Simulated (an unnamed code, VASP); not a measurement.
# WSeS: VASP beside the unnamed code, part 2 of 3

One calculation is typed for both programs; each brings its own data sets. How far apart do they land? The cell is taken from a series of runs on this material, whose earlier steps may have relaxed, scaled, displaced or heated it; both programs get it as it stands.

VASP 6.6.1 and the unnamed code.

So far: The starting structure; VASP: zone-centre phonons, PBEsol.

## 2. VASP: zone-centre phonons, PBEsol (continued)

Level of this step: PBEsol, no spin polarisation; plane waves and PAW (W, S, Se) (VASP).

From OUTCAR (step 2):

```text
ion  position               nearest neighbor table
   1  0.333  0.667  0.330-   2 2.40   2 2.40   2 2.40   3 2.52   3 2.52   3 2.52
   2  0.667  0.333  0.380-   1 2.40   1 2.40   1 2.40
   3  0.667  0.333  0.274-   1 2.52   1 2.52   1 2.52

  LATTYP: Found a hexagonal cell.
 ALAT       =     3.2069649375
 C/A-ratio  =     9.4793677488

 Subroutine GETGRP returns: Found  6 space group operations
 (whereof  6 operations were pure point group operations)

The static configuration has the point symmetry C_3v.

 Found     19 irreducible k-points:

   k-points           NKPTS =     19   k-points in BZ     NKDIM =     19   number of bands    NBANDS=     15

   dimension x,y,z NGX =    28 NGY =   28 NGZ =  250
   dimension x,y,z NGXF=    56 NGYF=   56 NGZF=  500

   ENCUT  =  600.0 eV  44.10 Ry    6.64 a.u.   6.41  6.41 60.72*2*pi/ulx,y,z

   NELECT =      18.0000    total number of electrons

 k-points in reciprocal lattice and weights: Automatic mesh
   0.00000000  0.00000000  0.00000000       0.007
   0.08333333 -0.00000000  0.00000000       0.042
   0.16666667 -0.00000000  0.00000000       0.042
   0.25000000 -0.00000000  0.00000000       0.042
   0.33333333 -0.00000000  0.00000000       0.042
   0.41666667 -0.00000000  0.00000000       0.042
   0.50000000 -0.00000000  0.00000000       0.021
   0.08333333  0.08333333  0.00000000       0.042
   0.16666667  0.08333333  0.00000000       0.083
[...]
0.33333333  0.25000000  0.00000000       0.083
   0.33333333  0.33333333  0.00000000       0.014

 average (electrostatic) potential at core
       1 -48.4754       2 -94.5921       3 -61.2268

  Total       -0.1136402     -0.1136402     -0.0649802     -0.0000000     -0.0000000      0.0000000
  in kB       -0.6724343     -0.6724343     -0.3845026     -0.0000000     -0.0000000      0.0000000
  external PRESSURE =      -0.5764571 kB  Pullay stress =       0.0000000 kB

  energy-cutoff  :      600.00
  volume of cell :      270.77
      direct lattice vectors                 reciprocal lattice vectors
     3.206964938  0.000000000  0.000000000     0.311821308  0.180030116  0.000000000
    -1.603482469  2.777313105  0.000000000     0.000000000  0.360060232  0.000000000
     0.000000000  0.000000000 30.400000000     0.000000000  0.000000000  0.032894737

 POSITION                                       TOTAL-FORCE (eV/Angst)
 -----------------------------------------------------------------------------------
     -0.00000      1.85154     10.02430        -0.000000     -0.000000      0.013714
      1.60348      0.92577     11.55767         0.000000      0.000000     -0.025367
      1.60348      0.92577      8.31803        -0.000000     -0.000000      0.011653
 -----------------------------------------------------------------------------------
    total drift:                                0.000000     -0.000000      0.000083

 MACROSCOPIC STATIC DIELECTRIC TENSOR (including local field effects in DFT)
 ------------------------------------------------------
           3.759402     0.000000     0.000000
           0.000000     3.759402     0.000000
           0.000000     0.000000     1.213100
 ------------------------------------------------------

 PIEZOELECTRIC TENSOR (including local field effects)  for field in x, y, z        (C/m^2)
          XX          YY          ZZ          XY          YZ          ZX
  --------------------------------------------------------------------------------
  x     0.00000    -0.00000    -0.00000     0.06391    -0.00000    -0.05438
  y     0.06391    -0.06391     0.00000    -0.00000    -0.05438    -0.00000
  z    -0.00824    -0.00824    -0.00559    -0.00000     0.00000    -0.00000

 BORN EFFECTIVE CHARGES (including local field effects) (in |e|, cummulative output)
 ---------------------------------------------------------------------------------
 ion    1
    1    -1.02604    -0.00000     0.00000
    2    -0.00000    -1.02604     0.00000
    3     0.00000    -0.00000    -0.08602
 ion    2
    1     0.24608     0.00000     0.00000
    2     0.00000     0.24608     0.00000
    3     0.00000    -0.00000     0.03087
 ion    3
    1     0.77996     0.00000     0.00000
    2     0.00000     0.77996    -0.00000
    3     0.00000     0.00000     0.05515

 Eigenvectors and eigenvalues of the dynamical matrix
 ----------------------------------------------------

   1 f  =   12.647642 THz    79.467480 2PiTHz  421.879937 cm-1    52.306422 meV
             X         Y         Z           dx          dy          dz
     -0.000000  1.851542 10.024300    -0.000000   -0.000000   -0.408126
      1.603482  0.925771 11.557669     0.000000    0.000000    0.911975
      1.603482  0.925771  8.318031    -0.000000    0.000000    0.041657

   2 f  =    9.980412 THz    62.708780 2PiTHz  332.910719 cm-1    41.275650 meV
             X         Y         Z           dx          dy          dz
     -0.000000  1.851542 10.024300     0.385669    0.256442    0.000000
      1.603482  0.925771 11.557669    -0.727353   -0.483638    0.000000
      1.603482  0.925771  8.318031    -0.125043   -0.083145    0.000000

   3 f  =    9.980412 THz    62.708780 2PiTHz  332.910719 cm-1    41.275650 meV
             X         Y         Z           dx          dy          dz
     -0.000000  1.851542 10.024300    -0.256442    0.385669    0.000000
      1.603482  0.925771 11.557669     0.483638   -0.727353    0.000000
      1.603482  0.925771  8.318031     0.083145   -0.125043    0.000000

   4 f  =    8.478325 THz    53.270886 2PiTHz  282.806476 cm-1    35.063518 meV
             X         Y         Z           dx          dy          dz
     -0.000000  1.851542 10.024300    -0.000000   -0.000000    0.458169
      1.603482  0.925771 11.557669    -0.000000    0.000000    0.244080
      1.603482  0.925771  8.318031    -0.000000   -0.000000   -0.854696

   5 f  =    6.098623 THz    38.318781 2PiTHz  203.428179 cm-1    25.221868 meV
             X         Y         Z           dx          dy          dz
     -0.000000  1.851542 10.024300    -0.335174   -0.222865   -0.000000
      1.603482  0.925771 11.557669    -0.298318   -0.198359   -0.000000
      1.603482  0.925771  8.318031     0.701489    0.466436   -0.000000

   6 f  =    6.098623 THz    38.318781 2PiTHz  203.428179 cm-1    25.221868 meV
             X         Y         Z           dx          dy          dz
     -0.000000  1.851542 10.024300     0.222865   -0.335174    0.000000
      1.603482  0.925771 11.557669     0.198359   -0.298318   -0.000000
      1.603482  0.925771  8.318031    -0.466436    0.701489   -0.000000

   7 f/i=    0.000425 THz     0.002669 2PiTHz    0.014170 cm-1     0.001757 meV
             X         Y         Z           dx          dy          dz
     -0.000000  1.851542 10.024300    -0.000000   -0.000000    0.789629
      1.603482  0.925771 11.557669    -0.000000   -0.000000    0.329738
      1.603482  0.925771  8.318031    -0.000000   -0.000000    0.517454

   8 f/i=    0.000459 THz     0.002882 2PiTHz    0.015298 cm-1     0.001897 meV
             X         Y         Z           dx          dy          dz
     -0.000000  1.851542 10.024300    -0.590716    0.523966   -0.000000
      1.603482  0.925771 11.557669    -0.246663    0.218791   -0.000000
      1.603482  0.925771  8.318031    -0.387144    0.343397   -0.000000

   9 f/i=    0.000459 THz     0.002882 2PiTHz    0.015298 cm-1     0.001897 meV
             X         Y         Z           dx          dy          dz
     -0.000000  1.851542 10.024300    -0.523966   -0.590716   -0.000000
      1.603482  0.925771 11.557669    -0.218791   -0.246663   -0.000000
      1.603482  0.925771  8.318031    -0.343397   -0.387144   -0.000000

 MACROSCOPIC STATIC DIELECTRIC TENSOR IONIC CONTRIBUTION
 ------------------------------------------------------
           0.046833     0.000000    -0.000000
           0.000000     0.046833     0.000000
          -0.000000     0.000000     0.000170
 ------------------------------------------------------

 ELASTIC MODULI CONTR FROM IONIC RELAXATION (kBar)
 Direction    XX          YY          ZZ          XY          YZ          ZX
 --------------------------------------------------------------------------------
 XX        -101.1990    -72.8037   -228.6443     -0.0000      4.5568      0.0000
 YY         -72.8037   -101.1990   -228.6443     -0.0000     -4.5568     -0.0000
 ZZ        -228.6443   -228.6443   -601.4839     -0.0000     -0.0000     -0.0000
 XY          -0.0000     -0.0000     -0.0000    -14.1977     -0.0000      4.1053
 YZ           4.5568     -4.5568     -0.0000     -0.0000   -302.4322     -0.0000
 ZX           0.0000     -0.0000     -0.0000      4.1053     -0.0000   -263.3118
 --------------------------------------------------------------------------------

 PIEZOELECTRIC TENSOR IONIC CONTR  for field in x, y, z        (C/m^2)
          XX          YY          ZZ          XY          YZ          ZX
  --------------------------------------------------------------------------------
  x     0.00000    -0.00000     0.00000     0.01994     0.00000     0.05362
  y     0.01994    -0.01994    -0.00000    -0.00000     0.05723     0.00000
  z     0.00094     0.00094     0.00277     0.00000     0.00000    -0.00000
```

This run has no spin polarisation, so a moment on W, if there is one, isn't seen. The data set W keeps the semicore shell frozen, which is cheaper and a little less accurate.

(Continued in part 3 of 3.)

[Lines on the potential files, build, host, timing and source positions are cut from VASP's logs without a mark.]

[Logs are printed without paths, hosts, clocks, repeated set-up lines and the standing remarks that a program may print on its own settings, such as how far it seeks lower states.]

[Hosts, paths, dates, database ids (printed as entryN), source tags and the programs' standing remarks are cut or masked in the printed files.]

[VASP runs that did not converge can be left out without a line of their own.]
